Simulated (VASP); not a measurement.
Output of a VASP run:

OSZICAR:
```
       N       E                     dE             d eps       ncg     rms          rms(c)
DAV:   1     0.151202853613E+03    0.15120E+03   -0.10609E+04  2440   0.113E+03
DAV:   2    -0.152977180191E+02   -0.16650E+03   -0.16462E+03  3176   0.286E+02
DAV:   3    -0.234663829983E+02   -0.81687E+01   -0.81579E+01  4408   0.606E+01
DAV:   4    -0.236091776382E+02   -0.14279E+00   -0.14277E+00  3368   0.728E+00
DAV:   5    -0.236142062060E+02   -0.50286E-02   -0.50285E-02  4000   0.959E-01    0.153E+01
DAV:   6    -0.214261092253E+02    0.21881E+01   -0.96670E+00  2992   0.168E+01    0.792E+00
DAV:   7    -0.213715760673E+02    0.54533E-01   -0.62405E-01  3616   0.483E+00    0.368E+00
DAV:   8    -0.213736044560E+02   -0.20284E-02   -0.97043E-02  3496   0.207E+00    0.722E-01
DAV:   9    -0.213748754986E+02   -0.12710E-02   -0.11121E-02  3464   0.760E-01    0.469E-01
DAV:  10    -0.213752028716E+02   -0.32737E-03   -0.16441E-03  3568   0.312E-01    0.161E-01
DAV:  11    -0.213751813864E+02    0.21485E-04   -0.18489E-04  3200   0.811E-02    0.534E-02
DAV:  12    -0.213752106228E+02   -0.29236E-04   -0.76809E-05  3232   0.574E-02    0.304E-02
DAV:  13    -0.213752099213E+02    0.70148E-06   -0.28232E-06  2688   0.101E-02
   1 F= -.21375210E+02 E0= -.21375210E+02  d E =-.794996E-11
```

**OUTCAR**
```
------------------------ aborting loop because EDIFF is reached ----------------------------------------
  FORCE on cell =-STRESS in cart. coord.  units (eV):
  Direction    XX          YY          ZZ          XY          YZ          ZX
  --------------------------------------------------------------------------------------
  Total       -0.6286080     -1.2508088     -0.9951893      0.1186685      0.1074173      0.4364201
  in kB      -14.2951689    -28.4446319    -22.6315915      2.6986388      2.4427765      9.9246268
  external PRESSURE =     -21.7904641 kB  Pullay stress =       0.0000000 kB
  volume of cell :       70.45
      direct lattice vectors                 reciprocal lattice vectors
     1.835965000 -3.220603000  0.000000000     0.272336346 -0.155250430  0.000000000
     1.835965000  3.220603000  0.000000000     0.272336346  0.155250430  0.000000000
     0.000000000  0.000000000  5.957576000     0.000000000  0.000000000  0.167853503
 POSITION                                       TOTAL-FORCE (eV/Angst)
 -----------------------------------------------------------------------------------
      0.00000      0.00000      0.00000         0.041019      0.009266      0.016417
      1.83596      1.07354      1.48939         0.130972      0.029202     -0.554807
      1.88483     -1.07354      4.46818        -0.171991     -0.038468      0.538390
 -----------------------------------------------------------------------------------
    total drift:                                0.000126     -0.000005      0.000001
  FREE ENERGIE OF THE ION-ELECTRON SYSTEM (eV)
  ---------------------------------------------------
  free  energy   TOTEN  =       -21.3752099213 eV

  energy  without entropy=      -21.3752099213  energy(sigma->0) =      -21.37520992
```
(Selected blocks of OUTCAR.)

File POSCAR:
```
ZrS2
1
    1.8359650000    -3.2206030000     0.0000000000
    1.8359650000     3.2206030000     0.0000000000
    0.0000000000     0.0000000000     5.9575760000
Zr S
1 2
Direct
  0.0000000000   0.0000000000   0.0000000000
  0.3333330000   0.6666670000   0.2500000000
  0.6799760000   0.3466420000   0.7500000000
```

Question: Write an INCAR and KPOINTS that could have produced this output.

Answer: Several could match; the one computed here: the input of the run itself, PBE GGA, plane waves, VASP's PBE PAW potentials (set 64).

**KPOINTS**
```
kpoints
0
G
6 6 4
```

INCAR:
```
! general
SYSTEM =ZrS2
PREC   =Accurate
ENCUT  =400
LREAL  =.False.
LASPH  =.True.   ! aspherical one-centre terms

! electronic loop
EDIFF  =1E-6
NELM   =100   ! most electronic steps
ALGO   =Normal   ! blocked Davidson
LMAXMIX=4   ! l cut-off of mixed one-centre charges

! smearing
ISMEAR =0
SIGMA  =0.05   ! width (eV)

! functional
GGA    =PE   ! PBE

! ions
ISIF   =2   ! forces and stress, cell fixed

! output
LWAVE  =.False.
LCHARG =.False.
```

POTCAR, in this order: Zr_sv S (PBE.64 set). Program: vasp_std.

The compound is ZrS2 in the 1T layered structure. The cell was not relaxed at this level, atoms are displaced from their ideal sites.
